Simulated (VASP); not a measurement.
These are LDA (Ceperley-Alder, Perdew-Zunger), VASP's LDA PAW potentials (set 64) (plane waves; VASP 6.6.1) values and carry that method's errors.

VASP ran on this input.

### INCAR
```
! general
SYSTEM   =  CsSnI3
PREC     =  Accurate
ENCUT    =  520
LREAL    =  .FALSE.   ! projection in real space or not
LASPH    =  .TRUE.   ! aspherical one-centre terms

! electronic loop
EDIFF    =  1E-6   ! SCF stop (eV)
NELM     =  100   ! most electronic steps
ALGO     =  Normal
LMAXMIX  =  4   ! l cut-off of mixed one-centre charges

! smearing
ISMEAR   =  1   ! Methfessel-Paxton
SIGMA    =  0.1   ! width (eV)

! ions
IBRION   =  2   ! conjugate gradients
NSW      =  60
ISIF     =  3   ! ions, shape and volume
EDIFFG   =  -0.02   ! ionic stop

! output
LWAVE    =  .FALSE.
LCHARG   =  .FALSE.
```

**POSCAR**
```
CsSnI3
1.0
  6.0446059426   0.0000000000   0.0000000000
  0.0000000000   6.0446059426   0.0000000000
  0.0000000000   0.0000000000   6.0446059426
Cs Sn I
1 1 3
Cart
  0.0000000000   0.0000000000   0.0000000000
  3.0223029713   3.0223029713   3.0223029713
  3.0223029713   0.0000000000   3.0223029713
  0.0000000000   3.0223029713   3.0223029713
  3.0223029713   3.0223029713   0.0000000000
```

KPOINTS:
```
Automatic mesh
0
Gamma
5 5 5
0 0 0
```

POTCAR, in this order: Cs_sv Sn_d I (LDA.64 set). Program: vasp_std.

The resulting files:

OUTCAR:
```
 ion  position               nearest neighbor table
   1  0.000  0.000  0.000-
   2  0.500  0.500  0.500-   3 3.02   4 3.02   5 3.02   5 3.02   3 3.02   4 3.02
   3  0.500  0.000  0.500-   2 3.02   2 3.02
   4  0.000  0.500  0.500-   2 3.02   2 3.02
   5  0.500  0.500  0.000-   2 3.02   2 3.02
  LATTYP: Found a simple cubic cell.
 ALAT       =     6.0446059426
 Subroutine PRICEL returns:
 Original cell was already a primitive cell.
 Subroutine GETGRP returns: Found 48 space group operations
The static configuration has the point symmetry O_h .
The dynamic configuration has the point symmetry O_h .
 Subroutine INISYM returns: Found 48 space group operations
 Subroutine IBZKPT returns following result:
 Found     10 irreducible k-points:

 Following reciprocal coordinates:
            Coordinates               Weight
  0.000000  0.000000  0.000000      1.000000
  0.200000  0.000000  0.000000      6.000000
  0.400000  0.000000  0.000000      6.000000
  0.200000  0.200000  0.000000     12.000000
  0.400000  0.200000  0.000000     24.000000
  0.400000  0.400000  0.000000     12.000000
...
```

**OSZICAR**
```
       N       E                     dE             d eps       ncg     rms          rms(c)
DAV:   1     0.359561070021E+03    0.35956E+03   -0.18536E+04   520   0.156E+03
DAV:   2     0.301065027669E+02   -0.32945E+03   -0.32290E+03   612   0.320E+02
DAV:   3    -0.144022634165E+02   -0.44509E+02   -0.44287E+02   616   0.126E+02
DAV:   4    -0.162774941583E+02   -0.18752E+01   -0.18708E+01   612   0.301E+01
DAV:   5    -0.163424232792E+02   -0.64929E-01   -0.64913E-01   836   0.557E+00    0.524E+00
DAV:   6    -0.161764820518E+02    0.16594E+00   -0.31299E-01   708   0.324E+00    0.344E+00
DAV:   7    -0.161523841339E+02    0.24098E-01   -0.22765E-01   730   0.213E+00    0.714E-01
DAV:   8    -0.161491686046E+02    0.32155E-02   -0.36991E-02   604   0.127E+00    0.243E-01
DAV:   9    -0.161491047434E+02    0.63861E-04   -0.15808E-03   708   0.269E-01    0.884E-02
DAV:  10    -0.161490967836E+02    0.79597E-05   -0.39852E-04   714   0.123E-01    0.383E-02
DAV:  11    -0.161490790728E+02    0.17711E-04   -0.14697E-04   710   0.850E-02    0.195E-02
DAV:  12    -0.161490778395E+02    0.12333E-05   -0.14233E-05   636   0.193E-02    0.146E-02
DAV:  13    -0.161490777101E+02    0.12940E-06   -0.57743E-07   476   0.523E-03
   1 F= -.16149078E+02 E0= -.16149201E+02  d E =-.161491E+02
       N       E                     dE             d eps       ncg     rms          rms(c)
DAV:   1    -0.161801854385E+02   -0.31108E-01   -0.62530E-01   658   0.717E+00    0.945E-01
DAV:   2    -0.161569145603E+02    0.23271E-01   -0.42530E-02   632   0.193E+00    0.391E-01
DAV:   3    -0.161512793046E+02    0.56353E-02   -0.16739E-02   694   0.105E+00    0.150E-01
DAV:   4    -0.161510550401E+02    0.22426E-03   -0.46857E-04   598   0.149E-01    0.125E-01
DAV:   5    -0.161509491145E+02    0.10593E-03   -0.18013E-04   798   0.111E-01    0.296E-02
DAV:   6    -0.161509449055E+02    0.42090E-05   -0.28082E-05   626   0.518E-02    0.442E-03
DAV:   7    -0.161509447404E+02    0.16512E-06   -0.11798E-06   376   0.660E-03
   2 F= -.16150945E+02 E0= -.16151068E+02  d E =-.186703E-02
```

File OUTCAR:
```
------------------------ aborting loop because EDIFF is reached ----------------------------------------
  FORCE on cell =-STRESS in cart. coord.  units (eV):
  Direction    XX          YY          ZZ          XY          YZ          ZX
  --------------------------------------------------------------------------------------
  Total       -0.0469168     -0.0469168     -0.0469168     -0.0000000      0.0000000      0.0000000
  in kB       -0.3437063     -0.3437063     -0.3437063     -0.0000000      0.0000000      0.0000000
  external PRESSURE =      -0.3437063 kB  Pullay stress =       0.0000000 kB
  volume of cell :      218.70
      direct lattice vectors                 reciprocal lattice vectors
     6.024908709 -0.000000000  0.000000000     0.165977619 -0.000000000  0.000000000
     0.000000000  6.024908709  0.000000000     0.000000000  0.165977619  0.000000000
    -0.000000000 -0.000000000  6.024908709    -0.000000000 -0.000000000  0.165977619
 POSITION                                       TOTAL-FORCE (eV/Angst)
 -----------------------------------------------------------------------------------
      0.00000      0.00000      0.00000         0.000000      0.000000      0.000000
      3.01245      3.01245      3.01245        -0.000000     -0.000000      0.000000
      3.01245     -0.00000      3.01245         0.000000      0.000000      0.000000
     -0.00000      3.01245      3.01245         0.000000      0.000000      0.000000
      3.01245      3.01245      0.00000         0.000000      0.000000      0.000000
 -----------------------------------------------------------------------------------
    total drift:                                0.000000     -0.000000     -0.000000
  FREE ENERGIE OF THE ION-ELECTRON SYSTEM (eV)
  ---------------------------------------------------
  free  energy   TOTEN  =       -16.1509447404 eV

  energy  without entropy=      -16.1513158391  energy(sigma->0) =      -16.15106844

 reached required accuracy - stopping structural energy minimisation
```
(Selected blocks of OUTCAR.)

**CONTCAR**
```
CsSnI3
   1.00000000000000
     6.0249087090014788   -0.0000000000000000    0.0000000000000000
     0.0000000000000000    6.0249087090014788    0.0000000000000000
    -0.0000000000000000   -0.0000000000000000    6.0249087090014788
  Cs              Sn              I
     1     1     3
Direct
     0.0000000000000000    0.0000000000000000    0.0000000000000000
     0.5000000000000000    0.5000000000000000    0.5000000000000000
     0.5000000000000000    0.0000000000000000    0.5000000000000000
     0.0000000000000000    0.5000000000000000    0.5000000000000000
     0.5000000000000000    0.5000000000000000    0.0000000000000000
```

OUTCAR:
```
 val. band max:        2.6239795324   @ k =   0.4000   0.4000   0.4000

 cond. band min:       4.2818221090   @ k =   0.4000   0.4000   0.4000


 Fermi energy:         2.7081673936

 k-point     1 :       0.0000    0.0000    0.0000
  band No.  band energies     occupation
      1     -18.7924      2.00000
      2     -18.4959      2.00000
      3     -18.4959      2.00000
      4     -18.4561      2.00000
      5     -18.4561      2.00000
      6     -18.4561      2.00000
      7     -10.2962      2.00000
      8      -9.3676      2.00000
      9      -9.3676      2.00000
     10      -5.6094      2.00000
     11      -5.6094      2.00000
     12      -5.6094      2.00000
     13      -2.7594      2.00000
     14      -1.7407      2.00000
     15      -1.7407      2.00000
     16      -1.7407      2.00000
     17       0.9071      2.00000
     18       0.9071      2.00000
     19       0.9071      2.00000
     20       1.1236      2.00000
     21       1.1236      2.00000
     22       1.1236      2.00000
     23       5.2911      0.00000
     24       6.1062      0.00000
     25       6.1062      0.00000
     26       6.5149      0.00000

 k-point     2 :       0.2000    0.0000    0.0000
  band No.  band energies     occupation
      1     -18.7921      2.00000
      2     -18.4959      2.00000
      3     -18.4949      2.00000
      4     -18.4562      2.00000
      5     -18.4562      2.00000
      6     -18.4561      2.00000
      7     -10.2346      2.00000
      8      -9.4515      2.00000
      9      -9.3659      2.00000
     10      -5.6047      2.00000
     11      -5.6047      2.00000
     12      -5.5965      2.00000
     13      -3.3499      2.00000
     14      -1.7016      2.00000
     15      -1.7016      2.00000
     16      -0.8216      2.00000
     17       0.8198      2.00000
     18       0.8198      2.00000
     19       0.8240      2.00000
     20       1.0487      2.00000
     21       1.0487      2.00000
     22       1.0923      2.00000
...
```

Unless said otherwise, spin-orbit coupling is left out, though it shifts the bands of the heavy elements here. The band edges printed are those on the 5 5 5 mesh, which misses the point R (0.5 0.5 0.5), where the true edges of this cubic perovskite lie, so the gap between them is much too wide.

The compound is CsSnI3 in the cubic perovskite structure, the ideal cubic form; the compound distorts at low or room temperature. This run relaxes it. Symmetry was kept, so distortions that lower it aren't found. The start is the result of an earlier pass.
